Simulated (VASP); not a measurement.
A convergence study with VASP on Sn (diamond): one setting is varied, all else stays as given below, so the limit is that of these other settings. Each run relaxes cell and ions from the cell shown. The basis is that of the starting cell, so low cut-offs carry a Pulay error.

```
CELL_PARAMETERS angstrom
      0.00000     3.24450     3.24450
      3.24450     0.00000     3.24450
      3.24450     3.24450     0.00000
ATOMIC_POSITIONS crystal
  Sn 0.00000 0.00000 0.00000
  Sn 0.25000 0.25000 0.25000
```

Level of theory: LDA (Ceperley-Alder, Perdew-Zunger), VASP's LDA PAW potentials (set 64) (plane waves; VASP 6.6.1). The tightest run used: 700 eV cut-off, 6×6×6 Γ-centred mesh, Gaussian smearing of 0.050 eV, potentials Sn_d.

Q: The settings run are ENCUT = 200; ENCUT = 250; ENCUT = 300; ENCUT = 350; ENCUT = 400; ENCUT = 450; ENCUT = 500; ENCUT = 600; ENCUT = 650; ENCUT = 700. From which on does the relaxed volume stay within 0.1 Å³/atom of the tightest run?

A: From ENCUT = 400 on: it is off by 0.034 there and by no more than 0.1 in any finer run, while ENCUT = 350 is off by 0.244.
| setting | relaxed volume (Å³/atom) | E (eV/atom) | plane waves | difference judged (Å³/atom) |
|---|---|---|---|---|
| ENCUT = 200 | 30.419 | -4.5132 | 447 | 3.577 |
| ENCUT = 250 | 33.878 | -4.4542 | 624 | 0.118 |
| ENCUT = 300 | 33.712 | -4.4541 | 821 | 0.283 |
| ENCUT = 350 | 33.752 | -4.4526 | 1032 | 0.244 |
| ENCUT = 400 | 33.961 | -4.4532 | 1258 | 0.034 |
| ENCUT = 450 | 33.999 | -4.4533 | 1492 | 0.004 |
| ENCUT = 500 | 33.964 | -4.4532 | 1759 | 0.031 |
| ENCUT = 600 | 33.991 | -4.4533 | 2301 | 0.005 |
| ENCUT = 650 | 33.999 | -4.4533 | 2637 | 0.004 |
| ENCUT = 700 | 33.996 | -4.4533 | 2894 | 0.000 |

The compound is Sn in the diamond structure, grey tin, stable below 13 °C.
